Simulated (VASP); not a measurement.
All values below come from PBE GGA + U (Dudarev), VASP's PBE PAW potentials (set 64) (plane waves; VASP).

Input for VASP

### INCAR
```
SYSTEM = CuAs
PREC = Accurate; ENCUT = 400; LREAL = .False.
LASPH = .True.
EDIFF = 1E-6; NELM = 100; ALGO = Normal
LMAXMIX = 4
ISMEAR = 0; SIGMA = 0.05
GGA = PE
LDAUL = 2 -1
LDAUU = 2.0 0
LDAUJ = 0 0
LDAU = .True.; LDAUTYPE = 2; LDAUPRINT = 1
ISIF = 2
LWAVE = .False.; LCHARG = .False.; LORBIT = 10
```

KPOINTS:
```
Automatic mesh
0
gamma
 8 8 8
```

### POSCAR
```
CuAs
1.0
  2.9899140000   0.0000000000   0.0000000000
  0.0000000000   2.9899140000   0.0000000000
  0.0000000000   0.0000000000   2.9899140000
Cu As
1 1
direct
  0.0000000000   0.0000000000   0.0000000000
  0.5000000000   0.5000000000   0.5000000000
```

POTCAR, in this order: Cu As (PBE.64 set). Program: vasp_std.

What VASP printed:

File OSZICAR:
```
       N       E                     dE             d eps       ncg     rms          rms(c)
DAV:   1     0.723349460256E+02    0.72335E+02   -0.66455E+03   852   0.150E+03
DAV:   2    -0.446053879365E+01   -0.76795E+02   -0.71591E+02   848   0.251E+02
DAV:   3    -0.770391291172E+01   -0.32434E+01   -0.30700E+01  1064   0.635E+01
DAV:   4    -0.775517041164E+01   -0.51257E-01   -0.51079E-01   940   0.681E+00
DAV:   5    -0.775586606206E+01   -0.69565E-03   -0.69558E-03  1032   0.818E-01    0.858E+00
DAV:   6    -0.793505823989E+01   -0.17919E+00   -0.13231E+01   960   0.132E+02    0.648E+00
DAV:   7    -0.690823853968E+01    0.10268E+01   -0.33734E+00   992   0.710E+01    0.158E+00
DAV:   8    -0.690593829701E+01    0.23002E-02   -0.25039E-01  1084   0.148E+01    0.106E+00
DAV:   9    -0.689376584900E+01    0.12172E-01   -0.48439E-02  1064   0.732E+00    0.795E-02
DAV:  10    -0.689387784032E+01   -0.11199E-03   -0.12299E-03   936   0.351E-01    0.613E-02
DAV:  11    -0.689383059911E+01    0.47241E-04   -0.28066E-04  1236   0.619E-01    0.227E-02
DAV:  12    -0.689382637730E+01    0.42218E-05   -0.35500E-05  1144   0.158E-01    0.586E-03
DAV:  13    -0.689382581338E+01    0.56393E-06   -0.28285E-06   780   0.460E-02
   1 F= -.68938258E+01 E0= -.68931643E+01  d E =-.132309E-02
```

File OUTCAR:
```
------------------------ aborting loop because EDIFF is reached ----------------------------------------
  FORCE on cell =-STRESS in cart. coord.  units (eV):
  Direction    XX          YY          ZZ          XY          YZ          ZX
  --------------------------------------------------------------------------------------
  Total        3.7101048      3.7101048      3.7101048      0.0000000      0.0000000     -0.0000000
  in kB      222.3927722    222.3927722    222.3927722      0.0000000      0.0000000     -0.0000000
  external PRESSURE =     222.3927722 kB  Pullay stress =       0.0000000 kB
  volume of cell :       26.73
      direct lattice vectors                 reciprocal lattice vectors
     2.989914000  0.000000000  0.000000000     0.334457780  0.000000000  0.000000000
     0.000000000  2.989914000  0.000000000     0.000000000  0.334457780  0.000000000
     0.000000000  0.000000000  2.989914000     0.000000000  0.000000000  0.334457780
 POSITION                                       TOTAL-FORCE (eV/Angst)
 -----------------------------------------------------------------------------------
      0.00000      0.00000      0.00000         0.000000      0.000000      0.000000
      1.49496      1.49496      1.49496         0.000000      0.000000      0.000000
 -----------------------------------------------------------------------------------
    total drift:                               -0.000000      0.000000     -0.000000
  FREE ENERGIE OF THE ION-ELECTRON SYSTEM (eV)
  ---------------------------------------------------
  free  energy   TOTEN  =        -6.8938258134 eV

  energy  without entropy=       -6.8925027267  energy(sigma->0) =       -6.89316427

 total charge

# of ion       s       p       d       tot
------------------------------------------
    1        0.401   0.373   9.292  10.066
    2        1.333   1.361   0.077   2.771
--------------------------------------------------
tot          1.734   1.734   9.370  12.837
```
(Selected blocks of OUTCAR.)

File OUTCAR:
```
 val. band max:        9.1743964808   @ k =   0.3750   0.3750   0.2500

 cond. band min:       9.4237209939   @ k =   0.0000   0.0000   0.0000


 Fermi energy:         9.1781694833

 k-point     1 :       0.0000    0.0000    0.0000
  band No.  band energies     occupation
      1      -6.3191      2.00000
      2       4.2247      2.00000
      3       4.2247      2.00000
      4       5.3181      2.00000
      5       5.3181      2.00000
      6       5.3181      2.00000
      7       9.4237      0.00000
      8       9.4237      0.00000
      9       9.4237      0.00000
     10      13.2605      0.00000
     11      15.8166      0.00000
     12      15.8166      0.00000

 k-point     2 :       0.1250    0.0000    0.0000
  band No.  band energies     occupation
      1      -6.0808      2.00000
      2       4.1058      2.00000
      3       4.2596      2.00000
      4       5.1830      2.00000
      5       5.1830      2.00000
      6       5.3237      2.00000
      7       7.7037      2.00000
      8       9.7959      0.00000
      9       9.7959      0.00000
     10      14.0414      0.00000
     11      15.9156      0.00000
     12      17.5531      0.00000

 k-point     3 :       0.2500    0.0000    0.0000
  band No.  band energies     occupation
      1      -5.3920      2.00000
      2       3.1054      2.00000
      3       4.3454      2.00000
      4       4.9082      2.00000
      5       4.9082      2.00000
      6       5.3380      2.00000
      7       6.0613      2.00000
      8      10.7584      0.00000
      9      10.7584      0.00000
     10      14.7329      0.00000
     11      16.2008      0.00000
     12      20.8790      0.00000

 k-point     4 :       0.3750    0.0000    0.0000
  band No.  band energies     occupation
      1      -4.3913      2.00000
      2       1.1643      2.00000
      3       4.4331      2.00000
      4       4.6808      2.00000
      5       4.6808      2.00000
      6       5.3525      2.00000
...
```

The structure was generated: CuAs was put into the CsCl type (Pm-3m), which need not be its known phase. The cell was not relaxed at this level. The result is a metal: band 7 is empty at Γ but filled at the next k-point, so the space between the printed "val. band max" and "cond. band min" comes from the coarse k-mesh and is no band gap. The run is one of a series of settings (LDAU = .TRUE., LDAUJ = 0 0, LDAUL = 2 -1, LDAUTYPE = 2, LDAUU = 2.0 0 against the base run), some of them coarse on purpose.
